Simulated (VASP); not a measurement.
Computed with LDA (Ceperley-Alder, Perdew-Zunger), VASP's LDA PAW potentials (set 64) (plane waves; VASP).

The input files of a VASP run:

### KPOINTS
```
Automatic
0
gamma
 5 5 3
```

File POSCAR:
```
BaBrF
1
    4.4247331315     0.0000000000     0.0000000000
    0.0000000000     4.4247331315     0.0000000000
    0.0000000000     0.0000000000     7.2782732506
Ba Br F
2 2 2
Direct
  0.0000000000   0.5000000000   0.8064840272
  0.5000000000   0.0000000000   0.1935159728
  0.5000000000   0.0000000000   0.6491910803
  0.0000000000   0.5000000000   0.3508089197
  0.5000000000   0.5000000000   0.0000000000
  0.0000000000   0.0000000000   1.0000000000
```

### INCAR
```
SIGMA = 0.01   ! width (eV)
PREC = Accurate
NSW = 1
IBRION = 8   ! DFPT with symmetry
EDIFF = 1E-8   ! SCF stop (eV)
ISMEAR = 0   ! Gaussian
SYSTEM = BaBrF
LEPSILON = T
LCHARG = F
LREAL = F
NELM = 100
LWAVE = F
LASPH = T   ! aspherical one-centre terms
LMAXMIX = 4
ALGO = Normal   ! blocked Davidson
ENCUT = 520   ! plane-wave cut-off (eV)
```

POTCAR, in this order: Ba_sv Br F (LDA.64 set). Program: vasp_std.

Output

### OSZICAR
```
...
RMM:  12    -0.201724503022E+00   -0.25324E-07   -0.48883E-07  3156   0.143E-04    0.401E-06
RMM:  13    -0.201724519540E+00   -0.16518E-07   -0.49943E-07  3063   0.130E-04    0.111E-06
RMM:  14    -0.201724523438E+00   -0.38988E-08   -0.48143E-07  2923   0.125E-04    0.174E-06
RMM:  15    -0.201724522325E+00    0.11130E-08   -0.51622E-07  2658   0.122E-04    0.511E-07
RMM:  16    -0.201724522440E+00   -0.11479E-09   -0.48884E-07  2491   0.121E-04    0.544E-07
RMM:  17    -0.201724521134E+00    0.13065E-08   -0.47438E-07  2389   0.120E-04    0.297E-07
RMM:  18    -0.201724524724E+00   -0.35904E-08   -0.49472E-07  2402   0.120E-04    0.132E-07
RMM:  19    -0.201724523698E+00    0.10264E-08   -0.49254E-07  2331   0.120E-04    0.883E-08
 Linear response progress:
  Degree of freedom:   2/  6
       N       E                     dE             d eps       ncg     rms          rms(c)
RMM:   1    -0.217983710470E+00   -0.21798E+00    0.17277E-01  1464   0.200E+00
RMM:   2    -0.226586897104E+00   -0.86032E-02   -0.28234E-02  1263   0.500E-01    0.126E-01
RMM:   3    -0.227637382925E+00   -0.10505E-02   -0.14095E-03  1348   0.140E-01    0.821E-02
RMM:   4    -0.228044256106E+00   -0.40687E-03   -0.17864E-04  1244   0.721E-02    0.112E-02
RMM:   5    -0.228125215966E+00   -0.80960E-04   -0.26772E-05  1411   0.207E-02    0.569E-03
RMM:   6    -0.228163315849E+00   -0.38100E-04    0.70798E-07  1376   0.710E-03    0.243E-03
RMM:   7    -0.228182428934E+00   -0.19113E-04   -0.70919E-07  1416   0.320E-03    0.868E-04
RMM:   8    -0.228180656791E+00    0.17721E-05    0.17833E-06  1419   0.137E-03    0.296E-04
RMM:   9    -0.228181531338E+00   -0.87455E-06   -0.78982E-07  1469   0.487E-04    0.120E-04
RMM:  10    -0.228181522163E+00    0.91746E-08   -0.44967E-07  1389   0.272E-04    0.351E-05
RMM:  11    -0.228181780119E+00   -0.25796E-06   -0.41122E-07  1494   0.165E-04    0.144E-05
RMM:  12    -0.228181783358E+00   -0.32388E-08   -0.64785E-08  1446   0.123E-04    0.647E-06
 Linear response progress:
  Degree of freedom:   3/  6
       N       E                     dE             d eps       ncg     rms          rms(c)
RMM:   1    -0.146139614080E+00   -0.14614E+00    0.42389E-02  2782   0.128E+00
RMM:   2    -0.144248393665E+00    0.18912E-02   -0.50834E-03  2288   0.232E-01    0.483E-02
RMM:   3    -0.144651861434E+00   -0.40347E-03   -0.81239E-04  2615   0.626E-02    0.293E-02
RMM:   4    -0.145201161528E+00   -0.54930E-03   -0.18631E-04  2349   0.424E-02    0.115E-02
RMM:   5    -0.145082118954E+00    0.11904E-03   -0.38702E-05  2588   0.147E-02    0.816E-03
RMM:   6    -0.145087556947E+00   -0.54380E-05   -0.37451E-06  2860   0.506E-03    0.240E-03
RMM:   7    -0.145097468113E+00   -0.99112E-05   -0.77902E-06  2702   0.229E-03    0.480E-04
RMM:   8    -0.145104582285E+00   -0.71142E-05   -0.26237E-05  2860   0.107E-03    0.208E-04
RMM:   9    -0.145104845883E+00   -0.26360E-06    0.15244E-05  3105   0.398E-04    0.109E-04
RMM:  10    -0.145104872377E+00   -0.26494E-07    0.76489E-07  3110   0.169E-04    0.256E-05
RMM:  11    -0.145104998068E+00   -0.12569E-06    0.52130E-07  3177   0.105E-04    0.124E-05
RMM:  12    -0.145105007490E+00   -0.94221E-08    0.65047E-08  3088   0.824E-05    0.254E-06
 Linear response progress:
  Degree of freedom:   4/  6
       N       E                     dE             d eps       ncg     rms          rms(c)
RMM:   1    -0.159214987854E+00   -0.15921E+00    0.36292E-02  1327   0.128E+00
RMM:   2    -0.157006317409E+00    0.22087E-02   -0.60762E-03  1106   0.245E-01    0.571E-02
RMM:   3    -0.157308582689E+00   -0.30227E-03   -0.95192E-04  1281   0.711E-02    0.315E-02
RMM:   4    -0.157732874976E+00   -0.42429E-03   -0.30520E-04  1162   0.515E-02    0.110E-02
RMM:   5    -0.157636086759E+00    0.96788E-04   -0.38483E-05  1291   0.164E-02    0.939E-03
RMM:   6    -0.157594430805E+00    0.41656E-04   -0.43817E-06  1300   0.733E-03    0.313E-03
RMM:   7    -0.157621411504E+00   -0.26981E-04   -0.34530E-05  1286   0.441E-03    0.759E-04
RMM:   8    -0.157622829028E+00   -0.14175E-05    0.22282E-05  1455   0.159E-03    0.406E-04
RMM:   9    -0.157624158226E+00   -0.13292E-05    0.21870E-05  1451   0.662E-04    0.157E-04
RMM:  10    -0.157623048097E+00    0.11101E-05    0.81035E-06  1477   0.294E-04    0.995E-05
RMM:  11    -0.157622978060E+00    0.70037E-07   -0.17686E-06  1491   0.148E-04    0.247E-05
RMM:  12    -0.157623077886E+00   -0.99825E-07   -0.42201E-07  1409   0.107E-04    0.857E-06
RMM:  13    -0.157623074417E+00    0.34683E-08   -0.51241E-08  1470   0.900E-05    0.247E-06
 Linear response progress:
  Degree of freedom:   5/  6
       N       E                     dE             d eps       ncg     rms          rms(c)
RMM:   1    -0.528593495985E+00   -0.52859E+00    0.65158E-01  2540   0.359E+00
RMM:   2    -0.526272572118E+00    0.23209E-02   -0.12639E-02  2163   0.455E-01    0.950E-02
RMM:   3    -0.527642316805E+00   -0.13697E-02   -0.19108E-03  2616   0.149E-01    0.511E-02
RMM:   4    -0.528998155571E+00   -0.13558E-02   -0.40364E-04  2261   0.908E-02    0.108E-02
RMM:   5    -0.529127474318E+00   -0.12932E-03   -0.99471E-05  2863   0.254E-02    0.517E-03
RMM:   6    -0.529079926255E+00    0.47548E-04   -0.76817E-06  2890   0.904E-03    0.910E-04
RMM:   7    -0.529081831276E+00   -0.19050E-05   -0.59409E-06  3061   0.336E-03    0.529E-04
RMM:   8    -0.529080122120E+00    0.17092E-05   -0.51191E-07  3221   0.118E-03    0.146E-04
RMM:   9    -0.529078262083E+00    0.18600E-05   -0.13455E-07  3233   0.462E-04    0.482E-05
RMM:  10    -0.529078565637E+00   -0.30355E-06   -0.39092E-07  3227   0.215E-04    0.180E-05
RMM:  11    -0.529078600035E+00   -0.34397E-07   -0.87671E-08  3310   0.152E-04    0.102E-05
RMM:  12    -0.529078583363E+00    0.16671E-07   -0.26664E-08  3157   0.131E-04    0.159E-06
RMM:  13    -0.529078564082E+00    0.19281E-07   -0.30862E-08  3161   0.124E-04    0.108E-06
RMM:  14    -0.529078562843E+00    0.12392E-08   -0.14422E-08  2782   0.121E-04    0.634E-07
 Linear response progress:
  Degree of freedom:   6/  6
       N       E                     dE             d eps       ncg     rms          rms(c)
RMM:   1    -0.535684039999E+00   -0.53568E+00    0.65067E-01  1920   0.358E+00
RMM:   2    -0.532626257469E+00    0.30578E-02   -0.12929E-02  1599   0.472E-01    0.120E-01
RMM:   3    -0.533930417743E+00   -0.13042E-02   -0.22027E-03  1994   0.159E-01    0.620E-02
RMM:   4    -0.535158847121E+00   -0.12284E-02   -0.52806E-04  1743   0.980E-02    0.135E-02
RMM:   5    -0.535275329958E+00   -0.11648E-03   -0.11566E-04  2145   0.296E-02    0.690E-03
RMM:   6    -0.535197627697E+00    0.77702E-04   -0.84471E-06  2195   0.989E-03    0.150E-03
RMM:   7    -0.535188411595E+00    0.92161E-05   -0.13180E-06  2333   0.355E-03    0.799E-04
RMM:   8    -0.535184737191E+00    0.36744E-05   -0.10575E-06  2325   0.136E-03    0.245E-04
RMM:   9    -0.535186098035E+00   -0.13608E-05    0.12432E-07  2415   0.579E-04    0.604E-05
RMM:  10    -0.535186239625E+00   -0.14159E-06   -0.51708E-07  2479   0.276E-04    0.209E-05
RMM:  11    -0.535186181080E+00    0.58546E-07    0.10021E-07  2473   0.170E-04    0.107E-05
RMM:  12    -0.535186120297E+00    0.60783E-07    0.10183E-07  2347   0.140E-04    0.320E-06
RMM:  13    -0.535186118793E+00    0.15036E-08    0.14766E-07  2388   0.129E-04    0.109E-06
RMM:  14    -0.535186126032E+00   -0.72390E-08    0.22209E-07  2270   0.124E-04    0.423E-07
RMM:  15    -0.535186124167E+00    0.18651E-08    0.36996E-08  1856   0.123E-04    0.177E-07
 Linear response finished
```

**OUTCAR**
```
------------------------ aborting loop because EDIFF is reached ----------------------------------------

 HEAD OF MICROSCOPIC STATIC DIELECTRIC TENSOR (INDEPENDENT PARTICLE, excluding Hartree and local field effects)
 ------------------------------------------------------
           3.804774     0.000000     0.000000
           0.000000     3.804774     0.000000
           0.000000     0.000000     3.742453
 ------------------------------------------------------

 MACROSCOPIC STATIC DIELECTRIC TENSOR (including local field effects in DFT)
 ------------------------------------------------------
           3.470444     0.000000     0.000000
           0.000000     3.470444     0.000000
          -0.000000     0.000000     3.390204
 ------------------------------------------------------

 PIEZOELECTRIC TENSOR (including local field effects)  for field in x, y, z        (e  Angst)
          XX          YY          ZZ          XY          YZ          ZX
  --------------------------------------------------------------------------------
  x    -0.00000     0.00000     0.00000     0.00000     0.00000     0.00000
  y     0.00000     0.00000    -0.00000     0.00000     0.00000     0.00000
  z     0.00000     0.00000     0.00000     0.00000     0.00000     0.00000

 PIEZOELECTRIC TENSOR (including local field effects)  for field in x, y, z        (C/m^2)
          XX          YY          ZZ          XY          YZ          ZX
  --------------------------------------------------------------------------------
  x    -0.00000     0.00000     0.00000     0.00000     0.00000     0.00000
  y     0.00000     0.00000    -0.00000     0.00000     0.00000     0.00000
  z     0.00000     0.00000     0.00000     0.00000     0.00000     0.00000

 BORN EFFECTIVE CHARGES (including local field effects) (in |e|, cummulative output)
 ---------------------------------------------------------------------------------
 ion    1
    1     2.70079     0.00000     0.00000
    2     0.00000     2.70079     0.00000
    3     0.00000     0.00000     2.72701
 ion    2
    1     2.70079     0.00000     0.00000
    2     0.00000     2.70079     0.00000
    3     0.00000     0.00000     2.72701
 ion    3
    1    -1.26017     0.00000     0.00000
    2     0.00000    -1.26017     0.00000
    3     0.00000     0.00000    -1.10917
 ion    4
    1    -1.26017     0.00000     0.00000
    2     0.00000    -1.26017     0.00000
    3     0.00000     0.00000    -1.10917
 ion    5
    1    -1.44062     0.00000     0.00000
    2     0.00000    -1.44062     0.00000
    3     0.00000     0.00000    -1.61784
 ion    6
    1    -1.44062     0.00000     0.00000
    2     0.00000    -1.44062     0.00000
    3     0.00000     0.00000    -1.61784

   1 f  =    8.241642 THz    51.783765 2PiTHz  274.911591 cm-1    34.084678 meV
             X         Y         Z           dx          dy          dz
      0.000000  2.212367  5.869811    -0.000000    0.000000   -0.166013
      2.212367  0.000000  1.408462     0.000000   -0.000000   -0.166013
      2.212367  0.000000  4.724990     0.000000   -0.000000   -0.115105
      0.000000  2.212367  2.553283    -0.000000    0.000000   -0.115105
      2.212367  2.212367  0.000000     0.000000    0.000000    0.677636
      0.000000  0.000000  0.000000    -0.000000   -0.000000    0.677636

   2 f  =    7.538791 THz    47.367623 2PiTHz  251.467011 cm-1    31.177922 meV
             X         Y         Z           dx          dy          dz
      0.000000  2.212367  5.869811     0.121019   -0.021006   -0.000000
      2.212367  0.000000  1.408462    -0.121019    0.021006    0.000000
      2.212367  0.000000  4.724990    -0.027145    0.004712   -0.000000
      0.000000  2.212367  2.553283     0.027145   -0.004712    0.000000
      2.212367  2.212367  0.000000    -0.685561   -0.118996    0.000000
      0.000000  0.000000  0.000000     0.685561    0.118996    0.000000

   3 f  =    7.538791 THz    47.367623 2PiTHz  251.467011 cm-1    31.177922 meV
             X         Y         Z           dx          dy          dz
      0.000000  2.212367  5.869811     0.021006    0.121019   -0.000000
      2.212367  0.000000  1.408462    -0.021006   -0.121019    0.000000
      2.212367  0.000000  4.724990    -0.004712   -0.027145    0.000000
      0.000000  2.212367  2.553283     0.004712    0.027145    0.000000
      2.212367  2.212367  0.000000    -0.118996    0.685561    0.000000
      0.000000  0.000000  0.000000     0.118996   -0.685561   -0.000000

   4 f  =    6.630558 THz    41.661026 2PiTHz  221.171616 cm-1    27.421773 meV
             X         Y         Z           dx          dy          dz
      0.000000  2.212367  5.869811    -0.000406    0.235418   -0.000000
      2.212367  0.000000  1.408462    -0.000406    0.235418   -0.000000
      2.212367  0.000000  4.724990    -0.000031    0.018268    0.000000
      0.000000  2.212367  2.553283    -0.000031    0.018268    0.000000
      2.212367  2.212367  0.000000     0.001149   -0.666516    0.000000
      0.000000  0.000000  0.000000     0.001149   -0.666516   -0.000000

   5 f  =    6.630558 THz    41.661026 2PiTHz  221.171616 cm-1    27.421773 meV
             X         Y         Z           dx          dy          dz
      0.000000  2.212367  5.869811     0.235418    0.000406    0.000000
      2.212367  0.000000  1.408462     0.235418    0.000406   -0.000000
      2.212367  0.000000  4.724990     0.018268    0.000031    0.000000
      0.000000  2.212367  2.553283     0.018268    0.000031   -0.000000
      2.212367  2.212367  0.000000    -0.666516   -0.001149    0.000000
      0.000000  0.000000  0.000000    -0.666516   -0.001149   -0.000000

   6 f  =    6.627836 THz    41.643923 2PiTHz  221.080820 cm-1    27.410516 meV
             X         Y         Z           dx          dy          dz
      0.000000  2.212367  5.869811    -0.000000   -0.000000   -0.000000
      2.212367  0.000000  1.408462    -0.000000   -0.000000   -0.000000
      2.212367  0.000000  4.724990    -0.000000   -0.000000   -0.000000
      0.000000  2.212367  2.553283    -0.000000   -0.000000   -0.000000
      2.212367  2.212367  0.000000     0.000000    0.000000    0.707107
      0.000000  0.000000  0.000000     0.000000    0.000000   -0.707107
...
```
(Selected blocks of OUTCAR.)

The structure comes from a computed database's BaBrF entry (P4/nmm); how it stands against other phases isn't given here. It was relaxed first, which changed the volume by -8 %.
